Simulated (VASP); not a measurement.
Method: PBE GGA, VASP's PBE PAW potentials (set 64) (plane waves; VASP).

VASP ran on this input.

**POSCAR**
```
KI
1
    0.0000000000     3.5212293737     3.5930911977
    3.5212293737     0.0000000000     3.5930911977
    3.5212293737     3.5212293737     0.0000000000
K I
1 1
Direct
  0.0000000000   0.0000000000   0.0000000000
  0.5000000000   0.5000000000   0.5000000000
```

**INCAR**
```
! general
SYSTEM  = KI
PREC    = Accurate
ENCUT   = 480
LREAL   = .FALSE.
LASPH   = .TRUE.

! electronic loop
EDIFF   = 1E-7
NELM    = 100
ALGO    = Normal
LMAXMIX = 4

! smearing
ISMEAR  = 0
SIGMA   = 0.05

! functional
GGA     = PE

! ions
ISIF    = 2

! output
LWAVE   = .FALSE.
LCHARG  = .FALSE.
```

File KPOINTS:
```
Automatic mesh
0
Gamma
6 6 6
0 0 0
```

POTCAR, in this order: K_sv I (PBE.64 set). Program: vasp_std.

Output of the run:

OSZICAR:
```
       N       E                     dE             d eps       ncg     rms          rms(c)
DAV:   1     0.938623187193E+02    0.93862E+02   -0.63091E+03   720   0.107E+03
DAV:   2     0.500458720291E+00   -0.93362E+02   -0.89245E+02   916   0.242E+02
DAV:   3    -0.532777553768E+01   -0.58282E+01   -0.58073E+01   940   0.574E+01
DAV:   4    -0.563919684404E+01   -0.31142E+00   -0.31112E+00  1284   0.114E+01
DAV:   5    -0.564045648965E+01   -0.12596E-02   -0.12596E-02   956   0.797E-01    0.301E+00
DAV:   6    -0.555596783829E+01    0.84489E-01   -0.12369E-01   876   0.221E+00    0.218E+00
DAV:   7    -0.555139207386E+01    0.45758E-02   -0.13448E-01   900   0.208E+00    0.805E-01
DAV:   8    -0.555687773879E+01   -0.54857E-02   -0.14770E-02   956   0.895E-01    0.108E-01
DAV:   9    -0.555734297149E+01   -0.46523E-03   -0.89785E-04   936   0.197E-01    0.679E-02
DAV:  10    -0.555756507527E+01   -0.22210E-03   -0.22086E-04   864   0.104E-01    0.205E-02
DAV:  11    -0.555758061871E+01   -0.15543E-04   -0.33267E-05   928   0.359E-02    0.114E-02
DAV:  12    -0.555758187047E+01   -0.12518E-05   -0.47868E-06   884   0.174E-02    0.112E-02
DAV:  13    -0.555758223781E+01   -0.36735E-06   -0.11866E-06   932   0.671E-03    0.348E-03
DAV:  14    -0.555758207654E+01    0.16128E-06   -0.95095E-08   788   0.250E-03    0.561E-04
DAV:  15    -0.555758210159E+01   -0.25052E-07   -0.68264E-09   644   0.654E-04
   1 F= -.55575821E+01 E0= -.55575821E+01  d E =-.316962E-22
```

File OUTCAR:
```
------------------------ aborting loop because EDIFF is reached ----------------------------------------
  FORCE on cell =-STRESS in cart. coord.  units (eV):
  Direction    XX          YY          ZZ          XY          YZ          ZX
  --------------------------------------------------------------------------------------
  Total        0.3646630      0.3646630      0.0904489      0.0000000      0.0000000     -0.0000000
  in kB        6.5571550      6.5571550      1.6263987      0.0000000      0.0000000     -0.0000000
  external PRESSURE =       4.9135696 kB  Pullay stress =       0.0000000 kB
  volume of cell :       89.10
      direct lattice vectors                 reciprocal lattice vectors
     0.000000000  3.521229374  3.593091198    -0.141995862  0.141995862  0.139155945
     3.521229374  0.000000000  3.593091198     0.141995862 -0.141995862  0.139155945
     3.521229374  3.521229374  0.000000000     0.141995862  0.141995862 -0.139155945
  FREE ENERGIE OF THE ION-ELECTRON SYSTEM (eV)
  ---------------------------------------------------
  free  energy   TOTEN  =        -5.5575821016 eV

  energy  without entropy=       -5.5575821016  energy(sigma->0) =       -5.55758210
```
(Selected blocks of OUTCAR.)

The compound is KI in the rock salt structure. This cell was strained or had an atom moved on purpose.
